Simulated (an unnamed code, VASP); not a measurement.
# Sn2SeS2 (1T-SnSSe under honeycomb SnS, AA) in two plane-wave programs, part 2 of 2

One calculation is typed for both programs; each brings its own data sets. How far apart do they land? The structure shown is the start of the unnamed-code relaxation below; VASP solves that cell, so the two are compared at the walk's first step.

VASP 6.6.1 and the unnamed code.

So far: Set-up; the unnamed code: relaxation, PBE with D4.

**3. VASP: single point, PBE with D4, start cell**

Level of this step: PBE with D4; plane waves and PAW (Se, Sn_d, S) (VASP).

The same cell, functional, mesh and smearing now go to VASP, with its own data sets.

Lines of VASP's logs that name or quote its potential files are left out.

INCAR

```
SYSTEM = Sn2SeS2
PREC = Accurate
ENCUT = 400
EDIFF = 1E-06
NELM = 120
ISMEAR = -1
SIGMA = 0.05
LREAL = .FALSE.
ALGO = Normal
GGA = PE
IVDW = 13
NBANDS = 29
LORBIT = 11
LWAVE = .FALSE.
LCHARG = .FALSE.
ISIF = 2
LDIPOL = .TRUE.
IDIPOL = 3
DIPOL = 0.5 0.5 0.493
LVHAR = .TRUE.
LASPH = .TRUE.
GGA_COMPAT = .FALSE.
EFERMI = MIDGAP
NELMDL = -8
KPAR = 2
```

POSCAR

```
Sn2SeS2
1.0
    3.7675000000      0.0000000000      0.0000000000
   -1.8837500000      3.2627510000      0.0000000000
    0.0000000000      0.0000000000     44.0078710000
Se Sn S
1 2 2
Direct
    0.6666667177      0.3333334355      0.4260601473
    0.0000000000      0.0000000000      0.4522700950
    0.3333332823      0.6666665645      0.5739398527
    0.3333332823      0.6666665645      0.4725943457
    0.6666667177      0.3333334355      0.5407639692
```

KPOINTS

```
Automatic mesh
0
Gamma
12 12 1
0 0 0
```

Potentials, in the order of the species: Se, Sn_d and S (PBE family, release 64).

On the command line:

```sh
mpirun -np 2 vasp_std
```

Numbers of over 12 decimals in the logs are rounded to 6 here.

Log:

```text
[banner, memory and clock lines left out]
running    2 mpi-ranks, on    1 nodes
 distrk:  each k-point on    1 cores,    2 groups
 distr:  one band on    1 cores,    1 groups

 POSCAR found type information on POSCAR SeSnS
 POSCAR found :  3 types and       5 ions
 LDA part: xc-table for (Slater+PW92), standard interpolation
 POSCAR, INCAR and KPOINTS ok, starting setup
 FFT: planning ... GRIDC
 FFT: planning ... GRID_SOFT
 FFT: planning ... GRID
 WAVECAR not read
 entering main loop
       N       E                     dE             d eps       ncg     rms          rms(c)
DAV:   1     0.329558910112E+03    0.32956E+03   -0.17537E+04  1430   0.104E+03
DAV:   2     0.240511711716E+02   -0.30551E+03   -0.29938E+03  1452   0.258E+02
DAV:   3    -0.171663614107E+02   -0.41218E+02   -0.40712E+02  1283   0.117E+02
DAV:   4    -0.192694315406E+02   -0.21031E+01   -0.20908E+01  1477   0.295E+01
DAV:   5    -0.193107108592E+02   -0.41279E-01   -0.41261E-01  1573   0.410E+00
DAV:   6    -0.193121301918E+02   -0.14193E-02   -0.14192E-02  1684   0.694E-01
DAV:   7    -0.193121478881E+02   -0.17696E-04   -0.17696E-04  1693   0.795E-02
DAV:   8    -0.193121483466E+02   -0.45851E-06   -0.45844E-06  1471   0.126E-02    0.128E+01
DAV:   9    -0.183006620067E+02    0.10115E+01   -0.18092E+00  1519   0.122E+01    0.846E+00
DAV:  10    -0.182453386324E+02    0.55323E-01   -0.11031E+00  1589   0.581E+00    0.173E+00
DAV:  11    -0.182288114818E+02    0.16527E-01   -0.10844E-01  1402   0.260E+00    0.106E+00
DAV:  12    -0.182262903191E+02    0.25212E-02   -0.23759E-02  1485   0.826E-01    0.360E-01
DAV:  13    -0.182258360417E+02    0.45428E-03   -0.20546E-03  1429   0.349E-01    0.161E-01
DAV:  14    -0.182258315321E+02    0.45096E-05   -0.11199E-03  1352   0.176E-01    0.448E-02
[...]
DAV:  20    -0.182260495576E+02   -0.49282E-04   -0.29164E-06   959   0.495E-03    0.398E-03
DAV:  21    -0.182260774776E+02   -0.27920E-04   -0.13284E-06   979   0.330E-03    0.988E-04
DAV:  22    -0.182260920754E+02   -0.14598E-04   -0.47717E-07   971   0.219E-03    0.849E-04
DAV:  23    -0.182260983616E+02   -0.62862E-05   -0.12404E-07   925   0.110E-03    0.506E-04
DAV:  24    -0.182261026912E+02   -0.43295E-05   -0.50190E-08   856   0.781E-04    0.326E-04
DAV:  25    -0.182261062489E+02   -0.35578E-05   -0.64309E-08   901   0.649E-04    0.138E-04
DAV:  26    -0.182261075345E+02   -0.12855E-05   -0.23106E-08   857   0.465E-04    0.124E-04
DAV:  27    -0.182261083278E+02   -0.79331E-06   -0.77764E-09   791   0.288E-04
   1 F= -.19860027E+02 E0= -.19860027E+02  d E =-.114540E-06
```

OUTCAR, selected parts (step 3):

```text
ion  position               nearest neighbor table
   1  0.667  0.333  0.426-   2 2.46   2 2.46   2 2.46
   2  0.000  0.000  0.452-   4 2.35   4 2.35   4 2.35   1 2.46   1 2.46   1 2.46
   3  0.333  0.667  0.574-   5 2.62   5 2.62   5 2.62
   4  0.333  0.667  0.473-   2 2.35   2 2.35   2 2.35
   5  0.667  0.333  0.541-   3 2.62   3 2.62   3 2.62

  LATTYP: Found a hexagonal cell.
 ALAT       =     3.7675000000
 C/A-ratio  =    11.6809213006

 Subroutine GETGRP returns: Found  6 space group operations
 (whereof  6 operations were pure point group operations)

The static configuration has the point symmetry C_3v.

 Found     19 irreducible k-points:

   k-points           NKPTS =     19   k-points in BZ     NKDIM =     19   number of bands    NBANDS=     29

   dimension x,y,z NGX =    28 NGY =   28 NGZ =  288
   dimension x,y,z NGXF=    56 NGYF=   56 NGZF=  576

   ENCUT  =  400.0 eV  29.40 Ry    5.42 a.u.   6.14  6.14 71.77*2*pi/ulx,y,z

   NELECT =      46.0000    total number of electrons

 k-points in reciprocal lattice and weights: Automatic mesh
   0.00000000  0.00000000  0.00000000       0.007
   0.08333333 -0.00000000  0.00000000       0.042
   0.16666667 -0.00000000  0.00000000       0.042
   0.25000000 -0.00000000  0.00000000       0.042
   0.33333333 -0.00000000  0.00000000       0.042
   0.41666667 -0.00000000  0.00000000       0.042
   0.50000000 -0.00000000  0.00000000       0.021
   0.08333333  0.08333333  0.00000000       0.042
   0.16666667  0.08333333  0.00000000       0.083
[...]
0.33333333  0.25000000  0.00000000       0.083
   0.33333333  0.33333333  0.00000000       0.014

 dipolmoment           0.000000      0.000000     -0.082740 electrons x Angstroem

 average (electrostatic) potential at core
       1 -60.4731       2-110.0064       3-109.6487       4 -94.0792       5 -94.2023

 E-fermi :  -2.2651

 k-point     1 :       0.0000    0.0000    0.0000
  band No.  band energies     occupation
    ...
     19      -4.5388      2.00000
     20      -4.4913      2.00000
     21      -4.2879      2.00000
     22      -4.2879      2.00000
     23      -3.4596      2.00000
     24      -1.6507      0.00001
     25      -1.0382      0.00000
     26       0.0982      0.00000
     27       1.3918      0.00000
     28       1.3918      0.00000
    ...

 k-point     2 :       0.0833   -0.0000    0.0000
  band No.  band energies     occupation
    ...
     19      -4.6936      2.00000
     20      -4.3831      2.00000
     21      -4.2421      2.00000
     22      -4.1042      2.00000
     23      -3.2742      2.00000
     24      -1.1862      0.00000
     25      -0.7386      0.00000
     26       0.2662      0.00000
     27       1.2635      0.00000
     28       1.3325      0.00000
    ...

 k-point     3 :       0.1667   -0.0000    0.0000
  band No.  band energies     occupation
    ...
     19      -5.1220      2.00000
     20      -4.5936      2.00000
     21      -3.9061      2.00000
     22      -3.8541      2.00000
     23      -3.1095      2.00000
     24      -0.6370      0.00000
     25      -0.3941      0.00000
     26       0.5018      0.00000
     27       0.7851      0.00000
     28       1.7608      0.00000
    ...

  DFT-D4 for vdW energy calculation

  Edisp (eV):   -1.63392

  Total      14.67233    14.67233    10.43807     0.00000     0.00000     0.00000
  in kB      43.45523    43.45523    30.91456     0.00000     0.00000     0.00000
  external pressure =       39.28 kB  Pullay stress =        0.00 kB

  energy-cutoff  :      400.00
  volume of cell :      540.96
      direct lattice vectors                 reciprocal lattice vectors
     3.767500000  0.000000000  0.000000000     0.265428003  0.153244915  0.000000000
    -1.883750000  3.262751000  0.000000000     0.000000000  0.306489830  0.000000000
     0.000000000  0.000000000 44.007871000     0.000000000  0.000000000  0.022723208

 POSITION                                       TOTAL-FORCE (eV/Angst)
 -----------------------------------------------------------------------------------
      1.88375      1.08758     18.75000         0.000000     -0.000000     -5.353533
      0.00000      0.00000     19.90344        -0.000000     -0.000000      0.160129
      0.00000      2.17517     25.25787         0.000000      0.000000     -0.074341
      0.00000      2.17517     20.79787         0.000000      0.000000      5.265186
      1.88375      1.08758     23.79787        -0.000000      0.000000      0.002560
 -----------------------------------------------------------------------------------
    total drift:                                0.000000      0.000059      0.000790

  FREE ENERGIE OF THE ION-ELECTRON SYSTEM (eV)
  ---------------------------------------------------
  free  energy   TOTEN  =       -19.8600267054 eV

  energy  without entropy=      -19.8600265909  energy(sigma->0) =      -19.86002665

 vacuum level on the upper side and lower side of the slab         1.748         2.966

 total charge
# of ion       s       p       d       tot
------------------------------------------
    1        1.478   2.519   0.053   4.050
    2        1.036   1.345  10.307  12.689
    3        1.301   0.851   9.994  12.146
    4        1.360   2.506   0.000   3.866
    5        1.365   2.309   0.000   3.674
--------------------------------------------------
tot          6.540   9.531  20.354  36.425

[... 3 further parts left out ...]
```

**4. Differences**

Known differences besides the potentials themselves: the unnamed code cuts the interaction across the vacuum, VASP repeats the sheet with a dipole correction (LDIPOL); the data sets hold 56 valence electrons in the unnamed code (on its default PAW (the set named soft_2) files) and 46 in VASP; the cutoff is 420 eV in the unnamed code and 400 eV in VASP. Total energies have different zeros and are not compared.

Forces (eV/Å; atoms numbered as in POSCAR):

| atom | unnamed code x, y, z | VASP x, y, z |
| --- | --- | --- |
| Se1 | 0.000, 0.000, -5.341 | 0.000, 0.000, -5.354 |
| Sn2 | 0.000, 0.000, 0.140 | 0.000, 0.000, 0.160 |
| Sn3 | 0.000, 0.000, -0.093 | 0.000, 0.000, -0.074 |
| S4 | 0.000, 0.000, 5.280 | 0.000, 0.000, 5.265 |
| S5 | 0.000, 0.000, 0.014 | 0.000, 0.000, 0.003 |

The forces differ by 9.1 meV/Å r.m.s., which is 0.5 % of the r.m.s. force of 1.939 eV/Å (both taken over all components). Where the cell holds vacuum, a pressure given here is an average over it and none of the material.

**5. Results**

```
r.m.s. force difference (single point, PBE with D4, start cell) : 0.47 % of the r.m.s. force
```

The r.m.s. force difference is 0.47 % of the r.m.s. force (single point, PBE with D4, start cell), within the 3 % picked in this series as the mark of a large difference. The data sets hold unlike numbers of valence electrons (56 in the unnamed code and 46 in VASP), so part of the differences may come from the potentials. Such differences can come from data sets, numerical settings and the points named under the comparisons, not from the functional's error against experiment.

[Lines on the potential files, build, host, timing and source positions are cut from VASP's logs without a mark.]

[Logs are printed without paths, hosts, clocks, repeated set-up lines and the standing remarks that a program may print on its own settings, such as how far it seeks lower states.]

[Hosts, paths, dates, database ids (printed as entryN), source tags and the programs' standing remarks are cut or masked in the printed files.]

[VASP runs that did not converge can be left out without a line of their own.]
